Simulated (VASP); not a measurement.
Set up this calculation in VASP 6.6.1, as the native input.

```
Task                   : single point
Functional             : PBE
Potentials or basis    : VASP PAW PBE potentials, release 64 (La, Br)
Cutoff                 : 520 eV
k mesh                 : 4 × 4 × 4
Occupations            : gaussian, width 0.1 eV
Spin                   : no spin polarisation
Dipole correction      : no
Further INCAR settings : ALGO = Normal; EDIFF = 1e-06; NBANDS = 24
```

The structure of LaBr3 lies in POSCAR:

```
LaBr3
1.0
    5.0023929800      0.0000000000      0.0000000000
    0.0000000000      5.0023929800      0.0000000000
    0.0000000000      0.0000000000      5.0023929800
La Br
1 3
Direct
    0.0000000000      0.0000000000      0.0000000000
    0.0000000000      0.5000000000      0.5000000000
    0.5000000000      0.0000000000      0.5000000000
    0.5000000000      0.5000000000      0.0000000000
```

The cell was built by a generator and needn't be a form met in nature.

The cell isn't the ideal one: species swapped into the PrPb3 type (Pm-3m, No. 221).

The input as run:

INCAR

```
  PREC = Accurate
  ENCUT = 520
  EDIFF = 1E-6
  ISMEAR = 0
  SIGMA = 0.1
  LREAL = False
  LASPH = True
  NELM = 80
  ALGO = Normal
  ISIF = 2
  LWAVE = False
  LCHARG = False
  GGA = PE
  NBANDS = 24
```

KPOINTS

```
regular mesh
0
Gamma
  4 4 4
```

Potentials or basis: VASP PAW PBE potentials, release 64 (La, Br).

Run with:

```sh
$ cat potpaw_PBE.64/La/POTCAR potpaw_PBE.64/Br/POTCAR > POTCAR
$ mpirun -np 1 vasp_std > vasp.out
```

It gave:

The pressure is -4.4 GPa. The band gap on the k mesh is 0.64 eV, indirect (least direct gap 0.67 eV).

Caveat: spin-orbit coupling is left out, which moves the levels of the heavy elements.

Run time: 39 s on 1 thread of Intel(R) Xeon(R) Platinum 8488C (Sapphire Rapids) (shared host), peak memory 0.25 GiB.
